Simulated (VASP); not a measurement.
# LuPd (Pm-3m) in VASP: single point with PBEsol

Aim: the single point of LuPd with PBEsol.

Program: VASP 6.6.1. These are calculated values, not measurements. Logs are shortened: lines on timing, memory, paths and dates and some standing lists are left out, and cuts for length are marked.

## 1. The cell of the first run

The structure is cubic, space group Pm-3m (No. 221). Conventional cell: a = 3.390 Å, b = 3.390 Å, c = 3.390 Å, α = 90.00°, β = 90.00°, γ = 90.00°. Within 3.9 Å of Lu (site symmetry m-3m) lie 8 Pd at 2.94 Å and 6 Lu at 3.39 Å. Pd (site symmetry m-3m) has 8 Lu at 2.94 Å and 6 Pd at 3.39 Å within 3.9 Å.

## 2. Single point, PBEsol

The input, POSCAR:

```
LuPd
1.0
    3.3897853050      0.0000000000      0.0000000000
    0.0000000000      3.3897853050      0.0000000000
    0.0000000000      0.0000000000      3.3897853050
Lu Pd
1 1
Direct
    0.0000000000      0.0000000000      0.0000000000
    0.5000000000      0.5000000000      0.5000000000
```

The input, INCAR.step1:

```
SYSTEM = LuPd
PREC = Accurate
ENCUT = 520
EDIFF = 1E-6
ISMEAR = -1
SIGMA = 0.05
LREAL = .False.
LASPH = .True.
NELM = 60
ALGO = Normal
ISIF = 2
LWAVE = .False.
LCHARG = .True.
LMAXMIX = 4
GGA = PS
NBANDS = 24
```

The input, KPOINTS.step1:

```
Automatic mesh
0
Gamma
  12 12 12
  0 0 0
```

The input, INCAR.step2:

```
SYSTEM = LuPd
PREC = Accurate
ENCUT = 520
EDIFF = 1E-6
ISMEAR = -5
SIGMA = 0.05
LREAL = .False.
LASPH = .True.
NELM = 60
ALGO = Normal
ISIF = 2
LWAVE = .False.
LCHARG = .False.
LMAXMIX = 4
GGA = PS
LORBIT = 10
NBANDS = 24
NEDOS = 1001
ICHARG = 11
```

The input, KPOINTS.step2:

```
Automatic mesh
0
Gamma
  18 18 18
  0 0 0
```

Potentials or basis: VASP PAW PBE potentials, release 64 (Lu, Pd).

The run is started by

```
> cat potpaw_PBE.64/Lu/POTCAR potpaw_PBE.64/Pd/POTCAR > POTCAR
> cp INCAR.step1 INCAR
> cp KPOINTS.step1 KPOINTS
> mpirun -np 1 vasp_std > vasp.out
> cp INCAR.step2 INCAR
> cp KPOINTS.step2 KPOINTS
> mpirun -np 1 vasp_std > vasp.out
```

OUTCAR:

```text
SYSTEM = LuPd
   PREC = Accurate
   ENCUT = 520
   EDIFF = 1E-6
   ISMEAR = -5
   LREAL = .False.
   LASPH = .True.
   NELM = 60
   ISIF = 2
   GGA = PS
   LORBIT = 10
   ICHARG = 11

 ion  position               nearest neighbor table
   1  0.000  0.000  0.000-   2 2.94   2 2.94   2 2.94   2 2.94   2 2.94   2 2.94   2 2.94   2 2.94

   2  0.500  0.500  0.500-   1 2.94   1 2.94   1 2.94   1 2.94   1 2.94   1 2.94   1 2.94   1 2.94

  LATTYP: Found a simple cubic cell.
 ALAT       =     3.3897853050

  Lattice vectors:

 A1 = (   3.3897853050,   0.0000000000,   0.0000000000)
 A2 = (   0.0000000000,   3.3897853050,   0.0000000000)
 A3 = (   0.0000000000,   0.0000000000,   3.3897853050)

Analysis of symmetry for initial positions (statically):
=====================================================================
 Subroutine PRICEL returns:
 Original cell was already a primitive cell.

 Routine SETGRP: Setting up the symmetry group for a
 simple cubic supercell.

 Subroutine GETGRP returns: Found 48 space group operations
 (whereof 48 operations were pure point group operations)
 out of a pool of 48 trial point group operations.

The static configuration has the point symmetry O_h .

Analysis of symmetry for dynamics (positions and initial velocities):
=====================================================================
 Subroutine PRICEL returns:
 Original cell was already a primitive cell.

 Routine SETGRP: Setting up the symmetry group for a
 simple cubic supercell.

 Subroutine GETGRP returns: Found 48 space group operations
 (whereof 48 operations were pure point group operations)
 out of a pool of 48 trial point group operations.

The dynamic configuration has the point symmetry O_h .

 Subroutine INISYM returns: Found 48 space group operations
 (whereof 48 operations are pure point group operations),
 and found     1 'primitive' translations

----------------------------------------------------------------------------------------

                                     Primitive cell

  volume of cell :      38.9508

  direct lattice vectors                    reciprocal lattice vectors
     3.389785305  0.000000000  0.000000000     0.295003934  0.000000000  0.000000000
     0.000000000  3.389785305  0.000000000     0.000000000  0.295003934  0.000000000
     0.000000000  0.000000000  3.389785305     0.000000000  0.000000000  0.295003934

  length of vectors
     3.389785305  3.389785305  3.389785305     0.295003934  0.295003934  0.295003934

  position of ions in fractional coordinates (direct lattice)
     0.000000000  0.000000000  0.000000000
     0.500000000  0.500000000  0.500000000

  ion indices of the primitive-cell ions
   primitive index   ion index
                 1           1
                 2           2

----------------------------------------------------------------------------------------

 KPOINTS: Automatic mesh

Automatic generation of k-mesh.
 Grid dimensions read from file:
 generate k-points for:   18   18   18

 Generating k-lattice:

  Cartesian coordinates                     Fractional coordinates (reciprocal lattice)
     0.016389107  0.000000000  0.000000000     0.055555556  0.000000000  0.000000000
     0.000000000  0.016389107  0.000000000     0.000000000  0.055555556  0.000000000
     0.000000000  0.000000000  0.016389107     0.000000000  0.000000000  0.055555556

  Length of vectors
     0.016389107  0.016389107  0.016389107

  Shift w.r.t. Gamma in fractional coordinates (k-lattice)
     0.000000000  0.000000000  0.000000000

 TETIRR: Found   2900 inequivalent tetrahedra from    34992

 Subroutine IBZKPT returns following result:
 ===========================================

 Found    220 irreducible k-points:

 Following reciprocal coordinates:
            Coordinates               Weight
  0.000000  0.000000  0.000000      1.000000
  0.055556  0.000000  0.000000      6.000000
  0.111111  0.000000  0.000000      6.000000
  0.166667  0.000000  0.000000      6.000000
  0.222222  0.000000  0.000000      6.000000
  0.277778  0.000000  0.000000      6.000000
[... 16 lines left out ...]
  0.277778  0.111111  0.000000     24.000000
  0.333333  0.111111  0.000000     24.000000
 [... further k-points ...]
   k-points           NKPTS =    220   k-points in BZ     NKDIM =    220   number of bands    NBANDS=     24
   number of dos      NEDOS =   1001   number of ions     NIONS =      2
   total plane-waves  NPLWV =  21952
   dimension x,y,z NGX =    28 NGY =   28 NGZ =   28
   dimension x,y,z NGXF=    56 NGYF=   56 NGZF=   56
   ions per type =               1   1
   NGX,Y,Z   is equivalent  to a cutoff of  13.73, 13.73, 13.73 a.u.
   NGXF,Y,Z  is equivalent  to a cutoff of  27.46, 27.46, 27.46 a.u.
 SYSTEM =  LuPd
   PREC   = accura    normal or accurate (medium, high low for compatibility)
   ISTART =      0    job   : 0-new  1-cont  2-samecut
   ICHARG =     11    charge: 1-file 2-atom 10-const
   ISPIN  =      1    spin polarized calculation?
   LNONCOLLINEAR =      F non collinear calculations
   LSORBIT =      F    spin-orbit coupling
   LASPH  =      T    aspherical Exc in radial PAW
   ENCUT  =  520.0 eV  38.22 Ry    6.18 a.u.   6.30  6.30  6.30*2*pi/ulx,y,z
   NELM   =     60;   NELMIN=  2; NELMDL=  0     # of ELM steps
   EDIFF  = 0.1E-05   stopping-criterion for ELM
   LREAL  =      F    real-space projection
   EDIFFG = 0.1E-04   stopping-criterion for IOM
   NSW    =      0    number of steps for IOM
   IBRION =     -1    ionic relax: 0-MD 1-quasi-New 2-CG
   NFREE  =      0    steps in history (QN), initial steepest desc. (CG)
   ISIF   =      2    stress and relaxation
   ISYM   =      2    0-nonsym 1-usesym 2-fastsym
   POTIM  = 0.5000    time-step for ionic-motion
   TEBEG  =    0.0;   TEEND  =   0.0 temperature during run
   PSTRESS=    0.0 pullay stress
   NELECT =      35.0000    total number of electrons
   NUPDOWN=      -1.0000    fix difference up-down
   EMIN   =  10.00;   EMAX   =-10.00  energy-range for DOS
   EFERMI =   0.00;   METHOD = LEGACY
   ISMEAR =    -5;   SIGMA  =   0.05  broadening in eV -4-tet -1-fermi 0-gaus
   EFERMI_NEDOS =   21; number of points for ismear=-14 and -15
   IALGO  =     38    algorithm
   IMIX   =      4    mixing-type and parameters
     AMIX     =   0.40;   BMIX     =  1.00
     AMIX_MAG =   1.60;   BMIX_MAG =  1.00
  volume/ion in A,a.u.               =      19.48       131.43
  Fermi-wavevector in a.u.,A,eV,Ry     =   1.579763  2.985320 33.955403  2.495652
  Thomas-Fermi vector in A             =   2.680093
   LORBIT       =     10    0 simple, 1 ext, 2 COOP (PROOUT), +10 PAW based schemes
   GGA     = PS    functional components
   LHFCALC =     F    Hartree Fock is set to
   AEXX    =    0.0000 exact exchange contribution
   IVDW    =     0    specifies the selected vdW correction
   LEPSILON=     F    determine dielectric tensor
   LRPA    =     F    only Hartree local field effects (RPA)
 non-spin polarized calculation
 Fermi weights with tetrahedron method with Bloechl corrections
  energy-cutoff  :      520.00
  volume of cell :       38.95
 maximum number of plane-waves:      1068
 NGX is ok and might be reduce to    28

 number of electron      35.0000022 magnetization

 Free energy of the ion-electron system (eV)
  ---------------------------------------------------
  ext. energy  EPLUGINS =         0.00000000
  ---------------------------------------------------
  free energy    TOTEN  =       -12.71158506 eV

  energy without entropy =      -12.71158506  energy(sigma->0) =      -12.71158506

 E-fermi :   5.9113     XC(G=0): -12.3537

 val. band max:        5.8936007516   @ k =   0.3889   0.2778   0.0000
 cond. band min:       5.9020021951   @ k =   0.3889   0.3889   0.3333
 fundamental gap:      0.0084014436
 Fermi energy:         5.9113240093

 k-point     1 :       0.0000    0.0000    0.0000
  band No.  band energies     occupation
      1     -50.3126      2.00000
      2     -20.8606      2.00000
      3     -20.8606      2.00000
      4     -20.8606      2.00000
      5      -1.3586      2.00000
      6       0.9825      2.00000
[... 16 lines left out ...]
     23      13.2350      0.00000
     24      13.2350      0.00000

 k-point     2 :       0.0556    0.0000    0.0000
  band No.  band energies     occupation
      1     -50.3122      2.00000
      2     -20.8716      2.00000
      3     -20.8599      2.00000
      4     -20.8599      2.00000
      5      -1.2997      2.00000
      6       0.9614      2.00000
[... 16 lines left out ...]
     23      13.0334      0.00000
     24      13.6585      0.00000

 k-point     3 :       0.1111    0.0000    0.0000
  band No.  band energies     occupation
      1     -50.3110      2.00000
      2     -20.9029      2.00000
      3     -20.8580      2.00000
      4     -20.8580      2.00000
      5      -1.1251      2.00000
      6       0.9210      2.00000
[... 16 lines left out ...]
     23      12.5484      0.00000
     24      14.4548      0.00000

 k-point     4 :       0.1667    0.0000    0.0000
  band No.  band energies     occupation
      1     -50.3092      2.00000
      2     -20.9506      2.00000
      3     -20.8550      2.00000
      4     -20.8550      2.00000
      5      -0.8418      2.00000
      6       0.8824      2.00000
[... 16 lines left out ...]
     23      12.0176      0.00000
     24      15.3475      0.00000

 k-point     5 :       0.2222    0.0000    0.0000
  band No.  band energies     occupation
      1     -50.3070      2.00000
      2     -21.0083      2.00000
      3     -20.8513      2.00000
      4     -20.8513      2.00000
      5      -0.4614      2.00000
      6       0.8509      2.00000
[... 451 lines left out ...]
 k-point    22 :       0.2222    0.1111    0.0000
  band No.  band energies     occupation
      1     -50.3055      2.00000
      2     -21.0042      2.00000
      3     -20.8914      2.00000
      4     -20.8480      2.00000
      5      -0.2704      2.00000
      6       0.8646      2.00000
[... 16 lines left out ...]
     23      12.3559      0.00000
     24      15.4055      0.00000

 k-point    23 :       0.2778    0.1111    0.0000
  band No.  band energies     occupation
      1     -50.3031      2.00000
      2     -21.0641      2.00000
      3     -20.8868      2.00000
      4     -20.8439      2.00000
      5       0.1588      2.00000
      6       0.8444      2.00000
[... 16 lines left out ...]
     23      12.1018      0.00000
     24      16.1528      0.00000

 k-point    24 :       0.3333    0.1111    0.0000
  band No.  band energies     occupation
      1     -50.3009      2.00000
      2     -21.1198      2.00000
      3     -20.8825      2.00000
      4     -20.8399      2.00000
      5       0.6188      2.00000
      6       0.8309      2.00000
[... 16 lines left out ...]
     23      12.1263      0.00000
     24      16.8246      0.00000

 [... further k-points ...]
[... 5 lines left out ...]
  --------------------------------------------------------------------------------------
  -------------------------------------------------------------------------------------
  Total        0.0217889      0.0217889      0.0217889     -0.0000000     -0.0000000     -0.0000000
  in kB        0.8962518      0.8962518      0.8962518     -0.0000000     -0.0000000     -0.0000000
  external PRESSURE =       0.8962518 kB  Pullay stress =       0.0000000 kB

 VOLUME and BASIS-vectors are now :
 -----------------------------------------------------------------------------
  energy-cutoff  :      520.00
  volume of cell :       38.95
      direct lattice vectors                 reciprocal lattice vectors
     3.389785305  0.000000000  0.000000000     0.295003934  0.000000000  0.000000000
     0.000000000  3.389785305  0.000000000     0.000000000  0.295003934  0.000000000
     0.000000000  0.000000000  3.389785305     0.000000000  0.000000000  0.295003934

 POSITION                                       TOTAL-FORCE (eV/Angst)
 -----------------------------------------------------------------------------------
      0.00000      0.00000      0.00000         0.000000      0.000000      0.000000
      1.69489      1.69489      1.69489         0.000000      0.000000      0.000000
 -----------------------------------------------------------------------------------
    total drift:                               -0.000000      0.000000      0.000000

  FREE ENERGIE OF THE ION-ELECTRON SYSTEM (eV)
  ---------------------------------------------------
  free  energy   TOTEN  =       -12.7115850643 eV

  energy  without entropy=      -12.7115850643  energy(sigma->0) =      -12.71158506

 total charge

# of ion       s       p       d       f       tot
--------------------------------------------------
    1        2.331   6.096   0.817  13.998  23.243
    2        0.611   0.402   8.511   0.000   9.524
--------------------------------------------------
tot          2.942   6.498   9.328  13.998  32.767
```

Wall time 2.7 min (1 thread of Intel Xeon 6975P-C, shared host); peak memory 0.34 GiB.

Results:

```
Valence electrons inside the program's atomic spheres : Lu 23.24; Pd 9.52
```

Levels at points of the mesh, in eV from the Fermi level:
```
           k point  band 14  band 15  band 16  band 17  band 18  band 19  band 20  band 21
(0.00, 0.00, 0.00)    -4.70    -2.96    -2.96    -2.96     1.68     1.68     5.94     5.94
(0.50, 0.00, 0.00)    -3.73    -3.06    -3.06    -2.62    -0.89     0.33     2.26     2.26
(0.50, 0.50, 0.00)    -3.70    -3.70    -2.15    -0.83     0.88     0.88     2.14     5.04
(0.50, 0.50, 0.50)    -3.75    -2.11    -2.11    -1.29    -1.29    -1.29     4.47     7.17
```

Caveat: the PAW data sets were made with another functional, which shifts forces and pressure a little; spin-orbit coupling is left out, which moves the levels of the heavy elements; tetrahedron occupations give inexact forces and stress in metals.
